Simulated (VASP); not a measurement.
# TeWSe in VASP: further runs, part 2 of 2

VASP 6.6.1.

## Step 3: Single point, PBE+D3(BJ)

This run uses another cell than the first one, of 113.68 Å³/atom, 1.140 times its volume.

The input, INCAR:

```
PREC     = Accurate       # precision mode
ENCUT    = 520            # plane-wave cutoff, eV
EDIFF    = 1E-6           # SCF threshold, eV
ISMEAR   = 0              # smearing method
SIGMA    = 0.01           # smearing width, eV
LREAL    = F              # projectors in reciprocal space
LASPH    = T              # aspherical terms in the spheres
NELM     = 60             # most SCF steps
ALGO     = Fast           # electronic algorithm
ISIF     = 2              # what is computed and relaxed
LWAVE    = F              # write WAVECAR
LCHARG   = T              # write CHGCAR
LDIPOL   = T            
IDIPOL   = 3            
DIPOL    = 0.5 0.5 0.500
GGA      = PE             # functional
IVDW     = 12             # dispersion correction
LELF     = T              # ELF
LVHAR    = T            
LVACPOTAV= T            
NBANDS   = 20             # bands
```

The input, KPOINTS:

```
regular mesh
0
Gamma
  12 12 1
```

The input, POSCAR:

```
TeWSe
1.0
    3.5080000000      0.0000000000      0.0000000000
   -1.7540000000      3.0380171165      0.0000000000
    0.0000000000      0.0000000000     32.0000000000
W Se Te
1 1 1
Direct
    0.0000000000      0.0000000000      0.5030311486
    0.3333333333      0.6666666667      0.5513359832
    0.6666666667      0.3333333333      0.4453047332
```

Potentials or basis: VASP PAW PBE potentials, release 64 (W_sv, Se, Te).

Started as:

```
$ cat potpaw_PBE.64/W_sv/POTCAR potpaw_PBE.64/Se/POTCAR potpaw_PBE.64/Te/POTCAR > POTCAR
$ mpirun -np 1 vasp_std > vasp.out
```

OUTCAR:

```text
PREC = Accurate
   ENCUT = 520
   EDIFF = 1E-6
   ISMEAR = 0
   LREAL = F
   LASPH = T
   NELM = 60
   ISIF = 2
   GGA = PE
   IVDW = 12
 IVDW          = 12

 ion  position               nearest neighbor table
   1  0.000  0.000  0.503-   2 2.55   2 2.55   2 2.55   3 2.74   3 2.74   3 2.74
   2  0.333  0.667  0.551-   1 2.55   1 2.55   1 2.55
   3  0.667  0.333  0.445-   1 2.74   1 2.74   1 2.74

  LATTYP: Found a hexagonal cell.
 ALAT       =     3.5080000000
 C/A-ratio  =     9.1220068415

  Lattice vectors:

 A1 = (   3.5080000000,   0.0000000000,   0.0000000000)
 A2 = (  -1.7540000000,   3.0380171165,   0.0000000000)
 A3 = (   0.0000000000,   0.0000000000,  32.0000000000)

Analysis of symmetry for initial positions (statically):
=====================================================================
 Subroutine PRICEL returns:
 Original cell was already a primitive cell.

 Routine SETGRP: Setting up the symmetry group for a
 hexagonal supercell.

 Subroutine GETGRP returns: Found  6 space group operations
 (whereof  6 operations were pure point group operations)
 out of a pool of 24 trial point group operations.

The static configuration has the point symmetry C_3v.

Analysis of symmetry for dynamics (positions and initial velocities):
=====================================================================
 Subroutine PRICEL returns:
 Original cell was already a primitive cell.

 Routine SETGRP: Setting up the symmetry group for a
 hexagonal supercell.

 Subroutine GETGRP returns: Found  6 space group operations
 (whereof  6 operations were pure point group operations)
 out of a pool of 24 trial point group operations.

The dynamic configuration has the point symmetry C_3v.

 Subroutine INISYM returns: Found  6 space group operations
 (whereof  6 operations are pure point group operations),
 and found     1 'primitive' translations

----------------------------------------------------------------------------------------

                                     Primitive cell

  volume of cell :     341.0356

  direct lattice vectors                    reciprocal lattice vectors
     3.508000000  0.000000000  0.000000000     0.285062714  0.164581035  0.000000000
    -1.754000000  3.038017116  0.000000000     0.000000000  0.329162069  0.000000000
     0.000000000  0.000000000 32.000000000     0.000000000  0.000000000  0.031250000

  length of vectors
     3.508000000  3.508000000 32.000000000     0.329162069  0.329162069  0.031250000

  position of ions in fractional coordinates (direct lattice)
     0.000000000  0.000000000  0.503031149
     0.333333333  0.666666667  0.551335983
     0.666666667  0.333333333  0.445304733

  ion indices of the primitive-cell ions
   primitive index   ion index
                 1           1
                 2           2
                 3           3

----------------------------------------------------------------------------------------

 KPOINTS: regular mesh

Automatic generation of k-mesh.
 Grid dimensions read from file:
 generate k-points for:   12   12    1

 Generating k-lattice:

  Cartesian coordinates                     Fractional coordinates (reciprocal lattice)
     0.023755226  0.013715086  0.000000000     0.083333333  0.000000000  0.000000000
     0.000000000  0.027430172  0.000000000     0.000000000  0.083333333  0.000000000
     0.000000000  0.000000000  0.031250000     0.000000000  0.000000000  1.000000000

  Length of vectors
     0.027430172  0.027430172  0.031250000

  Shift w.r.t. Gamma in fractional coordinates (k-lattice)
     0.000000000  0.000000000  0.000000000

 Subroutine IBZKPT returns following result:
 ===========================================

 Found     19 irreducible k-points:

 Following reciprocal coordinates:
            Coordinates               Weight
  0.000000  0.000000  0.000000      1.000000
  0.083333 -0.000000  0.000000      6.000000
  0.166667 -0.000000  0.000000      6.000000
  0.250000  0.000000  0.000000      6.000000
  0.333333  0.000000  0.000000      6.000000
  0.416667  0.000000  0.000000      6.000000
[... 11 lines left out ...]
  0.333333  0.250000  0.000000     12.000000
  0.333333  0.333333  0.000000      2.000000
   k-points           NKPTS =     19   k-points in BZ     NKDIM =     19   number of bands    NBANDS=     20
   number of dos      NEDOS =    301   number of ions     NIONS =      3
   total plane-waves  NPLWV = 188160
   dimension x,y,z NGX =    28 NGY =   28 NGZ =  240
   dimension x,y,z NGXF=    56 NGYF=   56 NGZF=  480
   ions per type =               1   1   1
   NGX,Y,Z   is equivalent  to a cutoff of  13.27, 13.27, 12.47 a.u.
   NGXF,Y,Z  is equivalent  to a cutoff of  26.54, 26.54, 24.94 a.u.
 SYSTEM =  unknown system
   PREC   = accura    normal or accurate (medium, high low for compatibility)
   ISTART =      0    job   : 0-new  1-cont  2-samecut
   ICHARG =      2    charge: 1-file 2-atom 10-const
   ISPIN  =      1    spin polarized calculation?
   LNONCOLLINEAR =      F non collinear calculations
   LSORBIT =      F    spin-orbit coupling
   LASPH  =      T    aspherical Exc in radial PAW
   ENCUT  =  520.0 eV  38.22 Ry    6.18 a.u.   6.52  6.52 59.50*2*pi/ulx,y,z
   NELM   =     60;   NELMIN=  2; NELMDL= -5     # of ELM steps
   EDIFF  = 0.1E-05   stopping-criterion for ELM
   LREAL  =      F    real-space projection
   EDIFFG = 0.1E-04   stopping-criterion for IOM
   NSW    =      0    number of steps for IOM
   IBRION =     -1    ionic relax: 0-MD 1-quasi-New 2-CG
   NFREE  =      0    steps in history (QN), initial steepest desc. (CG)
   ISIF   =      2    stress and relaxation
   ISYM   =      2    0-nonsym 1-usesym 2-fastsym
   POTIM  = 0.5000    time-step for ionic-motion
   TEBEG  =    0.0;   TEEND  =   0.0 temperature during run
   PSTRESS=    0.0 pullay stress
   NELECT =      26.0000    total number of electrons
   NUPDOWN=      -1.0000    fix difference up-down
   EMIN   =  10.00;   EMAX   =-10.00  energy-range for DOS
   EFERMI =   0.00;   METHOD = LEGACY
   ISMEAR =     0;   SIGMA  =   0.01  broadening in eV -4-tet -1-fermi 0-gaus
   EFERMI_NEDOS =   21; number of points for ismear=-14 and -15
   IALGO  =     68    algorithm
   IMIX   =      4    mixing-type and parameters
     AMIX     =   0.40;   BMIX     =  1.00
     AMIX_MAG =   1.60;   BMIX_MAG =  1.00
  volume/ion in A,a.u.               =     113.68       767.14
  Fermi-wavevector in a.u.,A,eV,Ry     =   0.694170  1.311792  6.556272  0.481872
  Thomas-Fermi vector in A             =   1.776589
   LORBIT       =      0    0 simple, 1 ext, 2 COOP (PROOUT), +10 PAW based schemes
   GGA     = PE    functional components
   LHFCALC =     F    Hartree Fock is set to
   AEXX    =    0.0000 exact exchange contribution
   IVDW    =    12    specifies the selected vdW correction
   LEPSILON=     F    determine dielectric tensor
   LRPA    =     F    only Hartree local field effects (RPA)
 non-spin polarized calculation
 RMM-DIIS sequential band-by-band and
 Gauss-broadening in eV      SIGMA  =   0.01
  energy-cutoff  :      520.00
  volume of cell :      341.04
 maximum number of plane-waves:      9275
 NGX is ok and might be reduce to    28
   NGX = 13   NGY = 13   NGZ =119

 number of electron      25.9999999 magnetization

 dipolmoment           0.000000      0.000000      0.029286 electrons x Angstroem

 Free energy of the ion-electron system (eV)
  ---------------------------------------------------
  ext. energy  EPLUGINS =         0.00000000
  ---------------------------------------------------
  free energy    TOTEN  =       -19.77305894 eV

  energy without entropy =      -19.77284451  energy(sigma->0) =      -19.77295172

 E-fermi :  -1.6033     XC(G=0):  -2.5234

 val. band max:       -1.9351585606   @ k =   0.3333   0.2500   0.0000
 cond. band min:      -1.6003009350   @ k =   0.2500   0.2500   0.0000
 fundamental gap:      0.3348576257
 Fermi energy:        -1.6033483234

 k-point     1 :       0.0000    0.0000    0.0000
  band No.  band energies     occupation
      1     -76.5951      2.00000
      2     -40.8184      2.00000
      3     -40.8184      2.00000
      4     -40.6985      2.00000
      5     -16.4987      2.00000
      6     -14.8954      2.00000
[... 426 lines left out ...]
     19       4.6580      0.00000
     20       4.8436      0.00000

------------------------ aborting loop because EDIFF is reached ----------------------------------------

 Edisp (eV)   -1.03642

 E8    (eV) :    -0.5075

  FORCE on cell =-STRESS in cart. coord.  units (eV):
  Direction    XX          YY          ZZ          XY          YZ          ZX
  --------------------------------------------------------------------------------------
  -------------------------------------------------------------------------------------
  Total      -1.53340    -1.53340     1.36766    -0.00000     0.00000     0.00000
  in kB      -7.20385    -7.20385     6.42522    -0.00000     0.00000     0.00000
  external pressure =       -2.66 kB  Pullay stress =        0.00 kB

 VOLUME and BASIS-vectors are now :
 -----------------------------------------------------------------------------
  energy-cutoff  :      520.00
  volume of cell :      341.04
      direct lattice vectors                 reciprocal lattice vectors
     3.508000000  0.000000000  0.000000000     0.285062714  0.164581035  0.000000000
    -1.754000000  3.038017116  0.000000000     0.000000000  0.329162069  0.000000000
     0.000000000  0.000000000 32.000000000     0.000000000  0.000000000  0.031250000

 POSITION                                       TOTAL-FORCE (eV/Angst)
 -----------------------------------------------------------------------------------
      0.00000      0.00000     16.09700        -0.000000     -0.000000      0.088041
     -0.00000      2.02534     17.64275         0.000000      0.000000      0.358955
      1.75400      1.01267     14.24975         0.000000     -0.000000     -0.446996
 -----------------------------------------------------------------------------------
    total drift:                                0.000000     -0.000000     -0.000229

  FREE ENERGIE OF THE ION-ELECTRON SYSTEM (eV)
  ---------------------------------------------------
  free  energy   TOTEN  =       -20.8094801749 eV

  energy  without entropy=      -20.8092657397  energy(sigma->0) =      -20.80937296

 vacuum level on the upper side and lower side of the slab         2.641         2.144
```

It took 2.4 min on 1 thread of AMD EPYC 9R45 (Zen 5), shared host; peak memory 0.51 GiB.

Results:

```yaml
Free_energy: -20.8095 eV
Largest_force: 0.447 eV/Å
Band_gap_on_the_k_mesh: none (metal or under the smearing width)
Dispersion_energy_per_atom: -0.345 eV
Work_function_of_the_upper_face: 4.24 eV
Work_function_of_the_lower_face: 3.75 eV
```

Forces on the atoms (eV/Å):
```
W    0.000  0.000  0.088
Se   0.000  0.000  0.359
Te   0.000  0.000 -0.447
```
